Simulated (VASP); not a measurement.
# BaCd2As2: structure and properties in VASP

What structure does BaCd2As2 take at this level, and what are its properties? The steps: relaxing cell and atoms (AM05), second relaxation, density, ELF and potential (AM05), band structure (AM05), total and projected DOS (AM05), independent-particle dielectric function (AM05) and band structure (AM05 + SOC). The start is a computed cell from the Materials Project.

Main program and level: VASP 6.6.1; AM05; plane waves and PAW (Ba_sv, Cd, As), in the first sound run; inputs show where later runs differ.

### Step 1. The structure

Before any relaxation, the start is as follows. It takes space group P-3m1 (No. 164, trigonal). Conventional cell: a = 4.560 Å, b = 4.560 Å, c = 7.756 Å, α = 90.00°, β = 90.00°, γ = 120.00°. Ba has 6 As at 3.34 Å nearest. Nearest to Cd lie 4 As at 2.76 to 2.82 Å. Nearest to As lie 4 Cd at 2.76 to 2.82 Å and 3 Ba at 3.34 Å. Farther neighbours are not listed.

### Step 2. Relaxing cell and atoms (AM05)

The start need not lie at this functional's minimum. ISIF = 3 frees volume, shape and positions, and EDIFFG sets the threshold on forces and stress at which the search stops. AM05 is built from the electron gas and the surface model, and does well on lattice constants.

The input, INCAR:

```
SYSTEM = BaCd2As2
PREC = Accurate
ENCUT = 400
EDIFF = 1E-06
NELM = 100
ISMEAR = 1
SIGMA = 0.2
LREAL = .FALSE.
ALGO = Normal
GGA = AM
NBANDS = 28
LORBIT = 11
LWAVE = .FALSE.
LCHARG = .FALSE.
KPAR = 4
IBRION = 2
NSW = 60
ISIF = 3
EDIFFG = -0.01
```

The input, POSCAR:

```
BaCd2As2
1.0
    4.5604509202      0.0000000000      0.0000000000
   -2.2802254601      3.9494663496      0.0000000000
    0.0000000000      0.0000000000      7.7562877100
Ba Cd As
1 2 2
Direct
    0.0000000000      0.0000000000      0.0000000000
    0.6666666700      0.3333333300      0.3710035600
    0.3333333300      0.6666666700      0.6289964400
    0.6666666700      0.3333333300      0.7351622400
    0.3333333300      0.6666666700      0.2648377600
```

The input, KPOINTS:

```
Automatic mesh
0
Gamma
5 5 3
0 0 0
```

The projector-augmented-wave data sets are Ba_sv, Cd and As (PBE family, release 64).

The run is started by

```bash
mpirun -np 4 vasp_std
```

Log:

```text
[banner, memory and clock lines left out]
running    4 mpi-ranks, on    1 nodes
 distrk:  each k-point on    1 cores,    4 groups
 distr:  one band on    1 cores,    1 groups

 POSCAR found type information on POSCAR BaCdAs
 POSCAR found :  3 types and       5 ions
|                                                                             |
|               ----> ADVICE to this user running VASP <----                  |
|                                                                             |
|     You enforced a specific xc type in the INCAR file but a different       |
|     [... a line on the potential file left out ...]
|     I HOPE YOU KNOW WHAT YOU ARE DOING!                                     |
|                                                                             |

 LDA part: xc-table for (Slater+PW92), standard interpolation
 POSCAR, INCAR and KPOINTS ok, starting setup
 FFT: planning ... GRIDC
 FFT: planning ... GRID_SOFT
 FFT: planning ... GRID
 WAVECAR not read
 entering main loop
       N       E                     dE             d eps       ncg     rms          rms(c)
DAV:   1     0.250646985691E+03    0.25065E+03   -0.17748E+04   672   0.115E+03
DAV:   2    -0.245128672064E+01   -0.25310E+03   -0.24621E+03   748   0.296E+02
DAV:   3    -0.176327138611E+02   -0.15181E+02   -0.15077E+02   856   0.719E+01
DAV:   4    -0.179130918726E+02   -0.28038E+00   -0.28009E+00   944   0.755E+00
DAV:   5    -0.179170534727E+02   -0.39616E-02   -0.39610E-02   832   0.737E-01    0.724E+00
DAV:   6    -0.165275639229E+02    0.13895E+01   -0.42045E+00   768   0.151E+01    0.611E+00
DAV:   7    -0.164875759522E+02    0.39988E-01   -0.84652E-01   768   0.402E+00    0.334E+00
DAV:   8    -0.164887766106E+02   -0.12007E-02   -0.73539E-02   796   0.241E+00    0.489E-01
DAV:   9    -0.164885338668E+02    0.24274E-03   -0.14947E-02   808   0.107E+00    0.125E-01
DAV:  10    -0.164892270170E+02   -0.69315E-03   -0.20126E-03   788   0.247E-01    0.724E-02
DAV:  11    -0.164894525158E+02   -0.22550E-03   -0.33303E-04   824   0.877E-02    0.281E-02
DAV:  12    -0.164895443209E+02   -0.91805E-04   -0.12424E-04   732   0.497E-02    0.135E-02
DAV:  13    -0.164895514873E+02   -0.71663E-05   -0.12023E-05   836   0.165E-02    0.476E-03
DAV:  14    -0.164895523869E+02   -0.89965E-06   -0.23568E-06   568   0.711E-03
   1 F= -.16489552E+02 E0= -.16489362E+02  d E =-.164896E+02
 curvature:   0.00 expect dE= 0.000E+00 dE for cont linesearch  0.000E+00
 trial: gam= 0.00000 g(F)=  0.123E-04 g(S)=  0.576E-01 ort = 0.000E+00 (trialstep = 0.100E+01)
 search vector abs. value=  0.576E-01
 bond charge predicted
       N       E                     dE             d eps       ncg     rms          rms(c)
DAV:   1    -0.171654718754E+02   -0.67592E+00   -0.14559E+01   676   0.340E+01    0.539E+00
DAV:   2    -0.165777781075E+02    0.58769E+00   -0.18846E+00   768   0.145E+01    0.170E+00
DAV:   3    -0.165208789505E+02    0.56899E-01   -0.16352E-01   820   0.274E+00    0.138E+00
DAV:   4    -0.165119110562E+02    0.89679E-02   -0.43750E-02   928   0.124E+00    0.193E-01
DAV:   5    -0.165112605818E+02    0.65047E-03   -0.78055E-03   792   0.818E-01    0.215E-01
DAV:   6    -0.165113988985E+02   -0.13832E-03   -0.77828E-04   820   0.173E-01    0.589E-02
DAV:   7    -0.165113822259E+02    0.16673E-04   -0.17141E-04   752   0.116E-01    0.160E-02
DAV:   8    -0.165113880256E+02   -0.57997E-05   -0.19109E-05   828   0.288E-02    0.415E-03
DAV:   9    -0.165113880471E+02   -0.21421E-07   -0.72954E-07   444   0.593E-03
   2 F= -.16511388E+02 E0= -.16511618E+02  d E =-.218357E-01
[...]
3 F= -.16513001E+02 E0= -.16513146E+02  d E =-.234482E-01
[...]
4 F= -.16513703E+02 E0= -.16513863E+02  d E =-.702475E-03
[...]
5 F= -.16514388E+02 E0= -.16514573E+02  d E =-.138757E-02
 curvature:  -1.65 expect dE=-0.197E-03 dE for cont linesearch -0.215E-07
 trial: gam= 0.13511 g(F)=  0.403E-05 g(S)=  0.115E-03 ort =-0.338E-05 (trialstep = 0.142E+01)
 search vector abs. value=  0.134E-03
 bond charge predicted
       N       E                     dE             d eps       ncg     rms          rms(c)
DAV:   1    -0.165150313780E+02   -0.64271E-03   -0.33520E-02   676   0.117E+00    0.132E-01
DAV:   2    -0.165146476488E+02    0.38373E-03   -0.59555E-04   776   0.239E-01    0.709E-02
DAV:   3    -0.165144911708E+02    0.15648E-03   -0.18512E-04   784   0.999E-02    0.303E-02
DAV:   4    -0.165144755784E+02    0.15592E-04   -0.39714E-05   812   0.476E-02    0.107E-02
DAV:   5    -0.165144754556E+02    0.12272E-06   -0.48062E-06   740   0.197E-02
   6 F= -.16514475E+02 E0= -.16514647E+02  d E =-.873117E-04
 trial-energy change:   -0.000087  1 .order   -0.000087   -0.000168   -0.000006
 step:   1.4713(harm=  1.4713)  dis= 0.00072  next Energy=   -16.514476 (dE=-0.874E-04)
 reached required accuracy - stopping structural energy minimisation
```

Run time: 51 s. Hardware: 4 MPI ranks of Intel Xeon 6975P-C (Granite Rapids), shared host; peak memory 0.89 GiB; 2.8 min of CPU time.

Lines that name or quote the potential files are left out of all logs, and their timing lines are given in words.

OUTCAR, selected parts (step 2):

```text
ion  position               nearest neighbor table
   1  0.000  0.000  0.000-   4 3.34   5 3.34   5 3.34   4 3.34   4 3.34   5 3.34   2 3.90   3 3.90
                             3 3.90   2 3.90   3 3.90   2 3.90
   2  0.667  0.333  0.371-   5 2.76   5 2.76   5 2.76   4 2.82   3 3.31   3 3.31   3 3.31   1 3.90
                             1 3.90   1 3.90
   3  0.333  0.667  0.629-   4 2.76   4 2.76   4 2.76   5 2.82   2 3.31   2 3.31   2 3.31   1 3.90
                             1 3.90   1 3.90
   4  0.667  0.333  0.735-   3 2.76   3 2.76   3 2.76   2 2.82   1 3.34   1 3.34   1 3.34
   5  0.333  0.667  0.265-   2 2.76   2 2.76   2 2.76   3 2.82   1 3.34   1 3.34   1 3.34

  LATTYP: Found a hexagonal cell.
 ALAT       =     4.5604509202
 C/A-ratio  =     1.7007721047

 Subroutine GETGRP returns: Found 12 space group operations
 (whereof 12 operations were pure point group operations)

The static configuration has the point symmetry D_3d.

 Found     12 irreducible k-points:

   k-points           NKPTS =     12   k-points in BZ     NKDIM =     12   number of bands    NBANDS=     28

   dimension x,y,z NGX =    30 NGY =   30 NGZ =   54
   dimension x,y,z NGXF=    60 NGYF=   60 NGZF=  108

   ENCUT  =  400.0 eV  29.40 Ry    5.42 a.u.   7.44  7.44 12.65*2*pi/ulx,y,z

   NELECT =      44.0000    total number of electrons

 k-points in reciprocal lattice and weights: Automatic mesh
   0.00000000  0.00000000  0.00000000       0.013
   0.20000000  0.00000000  0.00000000       0.080
   0.40000000  0.00000000  0.00000000       0.080
   0.20000000  0.20000000  0.00000000       0.080
   0.40000000  0.20000000  0.00000000       0.080
   0.00000000  0.00000000  0.33333333       0.027
   0.20000000  0.00000000  0.33333333       0.080
   0.00000000  0.20000000  0.33333333       0.080
   0.40000000  0.00000000  0.33333333       0.080
   0.00000000  0.40000000  0.33333333       0.080
   0.20000000  0.20000000  0.33333333       0.160
   0.40000000  0.20000000  0.33333333       0.160

 average (electrostatic) potential at core
       1 -36.7336       2 -38.6827       3 -38.6827       4 -50.8031       5 -50.8031

 E-fermi :   2.9771

 k-point     1 :       0.0000    0.0000    0.0000
  band No.  band energies     occupation
    ...
     18       1.5917      2.00000
     19       1.5917      2.00000
     20       2.7182      2.06956
     21       2.8474      1.88118
     22       2.8474      1.88118
     23       3.0899      0.19330
     24       3.3050     -0.04247
     25       4.7603     -0.00000
     26       5.4741     -0.00000
     27       5.4741     -0.00000
    ...

 k-point     2 :       0.2000    0.0000    0.0000
  band No.  band energies     occupation
    ...
     18       0.1017      2.00000
     19       0.9022      2.00000
     20       1.3910      2.00000
     21       2.1403      2.00000
     22       2.2218      2.00000
     23       4.2301     -0.00000
     24       4.3533     -0.00000
     25       5.4808     -0.00000
     26       6.0343     -0.00000
     27       6.1965     -0.00000
    ...

 k-point     3 :       0.4000    0.0000    0.0000
  band No.  band energies     occupation
    ...
     18      -1.0312      2.00000
     19       0.5463      2.00000
     20       1.0416      2.00000
     21       1.1977      2.00000
     22       1.5677      2.00000
     23       3.8096     -0.00000
     24       5.3617     -0.00000
     25       5.9214     -0.00000
     26       6.6611     -0.00000
     27       7.3004      0.00000
    ...

  Total       -0.0241981     -0.0241981     -0.0396550      0.0000000      0.0000000      0.0000000
  in kB       -0.2872207     -0.2872207     -0.4706867      0.0000000      0.0000000      0.0000000
  external PRESSURE =      -0.3483760 kB  Pullay stress =       0.0000000 kB

  energy-cutoff  :      400.00
  volume of cell :      134.98
      direct lattice vectors                 reciprocal lattice vectors
     4.515071127  0.000000000  0.000000000     0.221480453  0.127871799  0.000000000
    -2.257535564  3.910166296 -0.000000000    -0.000000000  0.255743599  0.000000000
    -0.000000000 -0.000000000  7.645693212    -0.000000000  0.000000000  0.130792588

 POSITION                                       TOTAL-FORCE (eV/Angst)
 -----------------------------------------------------------------------------------
     -0.00000     -0.00000      7.64569         0.000000      0.000000      0.000000
      2.25754      1.30339      2.83460        -0.000000     -0.000000      0.001097
     -0.00000      2.60678      4.81109         0.000000      0.000000     -0.001097
      2.25754      1.30339      5.63575         0.000000      0.000000     -0.001399
     -0.00000      2.60678      2.00995        -0.000000     -0.000000      0.001399
 -----------------------------------------------------------------------------------
    total drift:                               -0.000000      0.000000      0.000000

  FREE ENERGIE OF THE ION-ELECTRON SYSTEM (eV)
  ---------------------------------------------------
  free  energy   TOTEN  =       -16.5144754556 eV

  energy  without entropy=      -16.5149907094  energy(sigma->0) =      -16.51464721

 reached required accuracy - stopping structural energy minimisation

 total charge
# of ion       s       p       d       tot
------------------------------------------
    1        2.009   5.591   0.344   7.944
    2        0.470   0.326   9.517  10.313
    3        0.470   0.326   9.517  10.313
    4        1.220   1.550   0.016   2.786
    5        1.220   1.550   0.016   2.786
--------------------------------------------------
tot          5.388   9.344  19.410  34.142

[... 3 further parts left out ...]
```

CONTCAR:

```
BaCd2As2
   1.00000000000000
     4.5150711272044948    0.0000000000000000    0.0000000000000000
    -2.2575355636022474    3.9101662960475729   -0.0000000000000000
    -0.0000000000000000   -0.0000000000000000    7.6456932122580463
  Ba              Cd              As
     1     2     2
Direct
     0.0000000000000000    0.0000000000000000    1.0000000000000000
     0.6666666699999979    0.3333333300000021    0.3707451307664814
     0.3333333300000021    0.6666666699999979    0.6292548692335186
     0.6666666699999979    0.3333333300000021    0.7371138673637072
     0.3333333300000021    0.6666666699999979    0.2628861326362928
```

The gap is read on the k-mesh alone, so it is an upper bound where the band edges lie off the mesh. The gap is under twice the smearing width, so the edge states are partly filled and the run can't tell a small gap from a semimetal. Harder data sets than Ba_sv exist (the GW ones), and pressures, volumes and forces can shift noticeably with them. The PAW data sets were made with PBE, which is usual practice but a small mismatch for other functionals. Methfessel-Paxton smearing is not meant for a cell with a gap. The run keeps the 12 symmetry operations of its start, so it cannot find a distortion of lower symmetry.

The steps of the relaxation:

```
step  energy less that of the first step (eV)  largest force (eV/Å)  pressure (GPa)  volume (Å³)
   1                                   0.0000                0.0096           -1.62       139.70
   2                                  -0.0218                0.1198            0.46       134.08
   3                                  -0.0234                0.0926            0.00       135.21
   4                                  -0.0242                0.0647            0.01       135.12
   5                                  -0.0248                0.0060            0.01       134.93
   6                                  -0.0249                0.0014           -0.03       134.98
```

```csv
"conventional cell, symmetrised",before,after,change
a (Å),4.560,4.515,-1.0 %
b (Å),4.560,4.515,-1.0 %
c (Å),7.756,7.646,-1.4 %
volume (Å³/atom),27.94,27.00,-3.4 %
```

The atoms that moved most (Å, as changes of fractional coordinates times the final cell):

```csv
atom,dx,dy,dz,length
As4,0.000,0.000,0.015,0.015
As5,0.000,0.000,-0.015,0.015
```

Final coordinates:

```xyz
5
Lattice="4.5151 0.0000 0.0000 -2.2575 3.9102 0.0000 0.0000 0.0000 7.6457" Properties=species:S:1:pos:R:3 pbc="T T T"
Ba    0.0000    0.0000    0.0000
Cd    2.2575    1.3034    2.8346
Cd    0.0000    2.6068    4.8111
As    2.2575    1.3034    5.6357
As    0.0000    2.6068    2.0099
```

Numbers from this step:

* electrons: 44
* bands: 28
* irreducible k-points: 12
* symmetry operations: 12
* free energy (TOTEN): -16.51 eV
* energy at zero smearing: -16.51 eV
* Fermi energy: 2.977 eV
* pressure: -0.03484 GPa
* metallic: no
* valence top at k: 0, 0, 0
* conduction bottom at k: 0, 0, 0
* least direct gap at k: 0, 0, 0
* SCF cycles over all ionic steps: 45
* gap on the k-mesh: 0.2425 eV
* least direct gap on the k-mesh: 0.2425 eV

It ends with a largest force of 0.001 eV/Å and a pressure of -0.03 GPa.

(Part 1 of 4 ends here.)

[Lines on the potential files, build, host, timing and source positions are cut from VASP's logs without a mark.]

[Logs are printed without paths, hosts, clocks, repeated set-up lines and the standing remarks that a program may print on its own settings, such as how far it seeks lower states.]

[Hosts, paths, dates, database ids (printed as entryN), source tags and the programs' standing remarks are cut or masked in the printed files.]

[A measured line is paired with the nearest computed mode of its activity, which favours agreement.]

[In band tables of VASP the shares of atoms and orbitals are scaled to a sum of 1 inside the atoms' spheres.]
